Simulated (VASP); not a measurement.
These are PBE GGA with spin-orbit coupling, VASP's PBE PAW potentials (set 64) (plane waves; VASP) values and carry that method's errors.

A VASP calculation is set up with these files.

**KPOINTS**
```
Automatic mesh
0
Gamma
3 3 2
0 0 0
```

### INCAR
```
SYSTEM = TiTe
PREC = Accurate
ENCUT = 300
EDIFF = 1E-6
NELM = 100
ALGO = Normal
LREAL = .FALSE.
LASPH = .TRUE.
ISMEAR = -1
SIGMA = 0.05
GGA = PE
LMAXMIX = 4
LWAVE = .FALSE.
LCHARG = .FALSE.
ISIF = 2
LSORBIT = .TRUE.
LNONCOLLINEAR = .TRUE.
MAGMOM = 0.0 0.0 0.0 0.0 0.0 0.0 0.0 0.0 0.0 0.0 0.0 0.0
GGA_COMPAT = .FALSE.
LORBIT = 11
```

POSCAR:
```
TiTe
1.0
  4.6409360000   0.0000000000   0.0000000000
 -2.3204680000   4.0191680000   0.0000000000
  0.0000000000   0.0000000000   7.6007810000
Ti Te
2 2
Direct
  0.6703030000   0.3297590000   0.0080020000
  0.3422680000   0.6864740000   0.4977570000
  0.6573940000   0.3218690000   0.6167410000
  0.3300350000   0.6618980000   0.1279000000
```

POTCAR, in this order: Ti_sv Te (PBE.64 set). Program: vasp_ncl.

What VASP printed:

### OSZICAR
```
       N       E                     dE             d eps       ncg     rms          rms(c)
DAV:   1     0.297074056327E+03    0.29707E+03   -0.13315E+04  1880   0.108E+03
DAV:   2     0.156518408231E+02   -0.28142E+03   -0.27594E+03  1840   0.370E+02
DAV:   3    -0.195518818315E+02   -0.35204E+02   -0.34842E+02  2340   0.120E+02
DAV:   4    -0.244315381608E+02   -0.48797E+01   -0.48124E+01  2584   0.360E+01
DAV:   5    -0.248497541036E+02   -0.41822E+00   -0.41469E+00  2328   0.928E+00    0.120E+01
DAV:   6    -0.227552795908E+02    0.20945E+01   -0.46950E+01  2224   0.398E+01    0.933E+00
DAV:   7    -0.248764204541E+02   -0.21211E+01   -0.44912E+01  2304   0.237E+01    0.153E+01
DAV:   8    -0.218530588637E+02    0.30234E+01   -0.66793E+00  2272   0.138E+01    0.410E+00
DAV:   9    -0.219974413710E+02   -0.14438E+00   -0.29186E+00  2304   0.479E+00    0.463E+00
DAV:  10    -0.219154896685E+02    0.81952E-01   -0.72821E-01  2164   0.355E+00    0.191E+00
DAV:  11    -0.219479836090E+02   -0.32494E-01   -0.16321E-01  2632   0.153E+00    0.244E+00
DAV:  12    -0.219084604924E+02    0.39523E-01   -0.13162E-01  2200   0.160E+00    0.132E+00
DAV:  13    -0.219038049418E+02    0.46556E-02   -0.75550E-02  2472   0.145E+00    0.108E+00
DAV:  14    -0.219013755891E+02    0.24294E-02   -0.51021E-02  2536   0.896E-01    0.467E-01
DAV:  15    -0.219029325597E+02   -0.15570E-02   -0.68222E-03  2096   0.489E-01    0.268E-01
DAV:  16    -0.219040432463E+02   -0.11107E-02   -0.53466E-03  2856   0.343E-01    0.327E-01
DAV:  17    -0.219036235956E+02    0.41965E-03   -0.10636E-03  2200   0.211E-01    0.268E-01
DAV:  18    -0.219031884333E+02    0.43516E-03   -0.70565E-03  2400   0.385E-01    0.147E-01
DAV:  19    -0.219034045177E+02   -0.21608E-03   -0.39888E-03  2232   0.289E-01    0.141E-01
DAV:  20    -0.219036245669E+02   -0.22005E-03   -0.42507E-04  2056   0.139E-01    0.159E-01
DAV:  21    -0.219033903059E+02    0.23426E-03   -0.11206E-03  2432   0.200E-01    0.135E-01
DAV:  22    -0.219033740759E+02    0.16230E-04   -0.78227E-04  2088   0.169E-01    0.139E-01
DAV:  23    -0.219033983501E+02   -0.24274E-04   -0.84582E-04  2452   0.154E-01    0.131E-01
DAV:  24    -0.219033222963E+02    0.76054E-04   -0.97425E-04  2316   0.172E-01    0.134E-01
DAV:  25    -0.219031810455E+02    0.14125E-03   -0.14181E-03  2240   0.184E-01    0.925E-02
DAV:  26    -0.219031476380E+02    0.33407E-04   -0.85809E-04  2232   0.144E-01    0.465E-02
DAV:  27    -0.219031366346E+02    0.11003E-04   -0.53788E-04  2160   0.110E-01    0.296E-02
DAV:  28    -0.219031319286E+02    0.47060E-05   -0.21551E-04  2008   0.783E-02    0.194E-02
DAV:  29    -0.219031312169E+02    0.71166E-06   -0.13359E-04  2052   0.589E-02    0.157E-02
DAV:  30    -0.219031323353E+02   -0.11184E-05   -0.88748E-05  2012   0.483E-02    0.124E-02
DAV:  31    -0.219031337220E+02   -0.13867E-05   -0.62546E-05  2012   0.405E-02    0.988E-03
DAV:  32    -0.219031345618E+02   -0.83978E-06   -0.37183E-05  2000   0.321E-02    0.807E-03
DAV:  33    -0.219031370790E+02   -0.25172E-05   -0.42741E-05  2024   0.308E-02    0.104E-02
DAV:  34    -0.219031377147E+02   -0.63568E-06   -0.22436E-05  2012   0.250E-02    0.624E-03
DAV:  35    -0.219031396601E+02   -0.19454E-05   -0.14406E-05  2028   0.188E-02    0.706E-03
DAV:  36    -0.219031394829E+02    0.17722E-06   -0.16016E-06  1476   0.100E-02
   1 F= -.21903139E+02 E0= -.21856286E+02  d E =-.937060E-01  mag=     0.0061    -0.0102    -0.0066
```

File OUTCAR:
```
------------------------ aborting loop because EDIFF is reached ----------------------------------------
  FORCE on cell =-STRESS in cart. coord.  units (eV):
  Direction    XX          YY          ZZ          XY          YZ          ZX
  --------------------------------------------------------------------------------------
  Total       -5.0764894     -3.9599202     -4.8914230      0.0687534      0.5304105      0.1209438
  in kB      -57.3685812    -44.7504137    -55.2771754      0.7769704      5.9940827      1.3667661
  external PRESSURE =     -52.4653901 kB  Pullay stress =       0.0000000 kB
  volume of cell :      141.78
      direct lattice vectors                 reciprocal lattice vectors
     4.640936000  0.000000000  0.000000000     0.215473775  0.124403857  0.000000000
    -2.320468000  4.019168000  0.000000000     0.000000000  0.248807713  0.000000000
     0.000000000  0.000000000  7.600781000     0.000000000  0.000000000  0.131565427
 POSITION                                       TOTAL-FORCE (eV/Angst)
 -----------------------------------------------------------------------------------
      2.34564      1.32536      0.06082        -0.146804     -0.052636     -0.359311
     -0.00450      2.75905      3.78334        -0.044707     -0.660177     -0.205093
      2.30404      1.29365      4.68771         0.059130      0.658243      0.543352
     -0.00424      2.66028      0.97214         0.132381      0.054570      0.021052
 -----------------------------------------------------------------------------------
    total drift:                               -0.000040     -0.000371      0.001857
  FREE ENERGIE OF THE ION-ELECTRON SYSTEM (eV)
  ---------------------------------------------------
  free  energy   TOTEN  =       -21.9031394829 eV

  energy  without entropy=      -21.8094335133  energy(sigma->0) =      -21.85628650

 total charge

# of ion       s       p       d       tot
------------------------------------------
    1        2.134   6.024   1.927  10.084
    2        2.140   6.033   1.932  10.105
    3        1.336   2.068   0.039   3.443
    4        1.334   2.078   0.044   3.455
--------------------------------------------------
tot          6.943  16.203   3.941  27.087

 magnetization (x)

# of ion       s       p       d       tot
------------------------------------------
    1        0.000   0.000   0.006   0.006
    2       -0.000  -0.000  -0.001  -0.001
    3        0.000   0.000  -0.000  -0.000
    4       -0.000  -0.000   0.000  -0.000
--------------------------------------------------
tot          0.000  -0.000   0.005   0.005

 magnetization (y)

# of ion       s       p       d       tot
------------------------------------------
    1       -0.000  -0.000  -0.011  -0.012
    2        0.000   0.000   0.004   0.004
    3       -0.000  -0.000   0.000  -0.000
    4       -0.000  -0.000  -0.000  -0.000
--------------------------------------------------
tot         -0.000  -0.000  -0.007  -0.008

 magnetization (z)

# of ion       s       p       d       tot
------------------------------------------
    1       -0.000   0.000  -0.010  -0.010
    2        0.000   0.000   0.005   0.005
    3       -0.000  -0.000   0.000  -0.000
    4       -0.000  -0.000  -0.000  -0.000
--------------------------------------------------
tot         -0.000  -0.000  -0.005  -0.005

 Ion:    1  E_soc:     -0.0135697

 Ion:    2  E_soc:     -0.0135850

 Ion:    3  E_soc:     -0.1851200

 Ion:    4  E_soc:     -0.1837668
```
(Selected blocks of OUTCAR.)

At this cut-off the stress carries a Pulay error, which pulls relaxed volumes low.

The structure was generated: TiTe was put into an ordered model structure, here of wurtzite type, which need not be its known phase. All moments were started at zero and the run stayed essentially non-magnetic; no magnetic start was tried here, so a magnetic state may lie lower. The cell was not relaxed at this level, atoms are displaced from their ideal sites. The k-mesh is coarse (spacing up to 0.52 per Å, 2π included), so the numbers may not be converged in it. The run is one of a series of settings (GGA_COMPAT = .FALSE., LNONCOLLINEAR = .TRUE., LSORBIT = .TRUE., MAGMOM = 0.0 0.0 0.0 0.0 0.0 0.0 0.0 0.0 0.0 0.0 0.0 0.0, program vasp_ncl against the base run), some of them coarse on purpose.
